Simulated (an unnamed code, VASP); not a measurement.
## Two plane-wave programs on Na2B3

Contents of INCAR:

```
ALGO = Normal ; EDIFF = 1E-6
EDIFFG = -0.04 ; ENCUT = 600
GGA = PE ; IBRION = 2
ISIF = 3 ; ISMEAR = 0
LASPH = True ; LCHARG = False
LREAL = False ; LWAVE = False
NELM = 100 ; NSW = 90
PREC = Accurate ; SIGMA = 0.1
```

KPOINTS

```
k-points
0
Gamma
  6 6 2
```

POSCAR

```
Na2B3
1.0
    3.1738717700      0.0000000000      0.0000000000
   -1.5869358800      2.7486535800      0.0000000000
    0.0000000000      0.0000000000     11.1861038600
Na B
2 3
Direct
    0.6666666700      0.3333333300      0.8495036400
    0.3333333300      0.6666666700      0.1504963600
    0.3333333300      0.6666666700      0.6560533900
    0.6666666700      0.3333333300      0.3439466100
    0.0000000000      0.0000000000      0.5000000000
```

Input for the unnamed code:

```yaml
crystal:
  lattice:
    - [3.17387177, 0.0, 0.0]
    - [-1.58693588, 2.74865358, 0.0]
    - [0.0, 0.0, 11.18610386]
  atoms:
    - { symbol: Na, position: [0.66666667, 0.33333333, 0.84950364] }
    - { symbol: Na, position: [0.33333333, 0.66666667, 0.15049636] }
    - { symbol: B, position: [0.33333333, 0.66666667, 0.65605339] }
    - { symbol: B, position: [0.66666667, 0.33333333, 0.34394661] }
    - { symbol: B, position: [0.0, 0.0, 0.5] }
basis:
  ecutwfc: 420
kpoints:
  mp_grid: { grid: [6, 6, 2] }
hamiltonian:
  xc: pbe
scf:
  occupations: { method: gaussian, width: 0.1 }
  lower_state_search: "off"
output:
  forces: true
  stress: true
  eigenvalues: true
relax:
  adjacent_minimum: "off"
  f_tol: 0.04
  max_steps: 70
  cell: { stress_tol: 0.4 }
```

Alike in both runs: task relaxation of cell and atoms; functional PBE; k mesh 6 × 6 × 2; occupations gaussian, width 0.1 eV; no spin polarisation.

|  | VASP | unnamed code |
| --- | --- | --- |
| version | VASP 6.6.1 | unnamed code |
| potentials or method | VASP PAW PBE potentials, release 64 (Na_pv, B) | scalar-relativistic, plane waves, PAW |
| plane-wave cutoff (eV) | 600 | 420 |
| valence electrons in the cell | 23 | 27 |

The unnamed code gave:

```
gap on the k mesh at the Fermi level, each at its own relaxed structure (eV) : none
relaxed volume (Å³/atom)                                                     : 13.36
relaxed cell length with the largest relative difference (Å)                 : 8.628
energy change over the relaxation (meV/atom)                                 : -1513
```

**Question.** Which values does VASP return?

**Answer.** gap on the k mesh at the Fermi level, each at its own relaxed structure (eV): none; relaxed volume (Å³/atom): 13.30; relaxed cell length with the largest relative difference (Å): 8.609; energy change over the relaxation (meV/atom): -1515.

A gap of «none» marks a metal or a gap that the smearing closes. The two sets of potentials don't hold the same shells in valence.

Caveats: the k mesh is coarse (spacing up to 0.38 Å⁻¹), so the values aren't converged; the volume moved by over 15 % (VASP).

Cost of the runs:

|  | unnamed code | VASP |
| --- | --- | --- |
| wall time | 41 s | not given |
| run on | 1 thread | 1 core |
| processor | Arm Neoverse N1 | Intel Xeon 6975P-C (Granite Rapids) |
| launch command | `dft run input.yaml --threads 1 --pin off --max-ram 2048MiB --backend cpu --events-out ev --progress --plain --runs-dir out` | `mpirun -np 1 vasp_std > vasp.out` |

Each time is that of a single run on a host shared with other jobs, which can slow it. The unnamed code's time covers its whole relaxation, of 15 steps. The unnamed code was a development build.
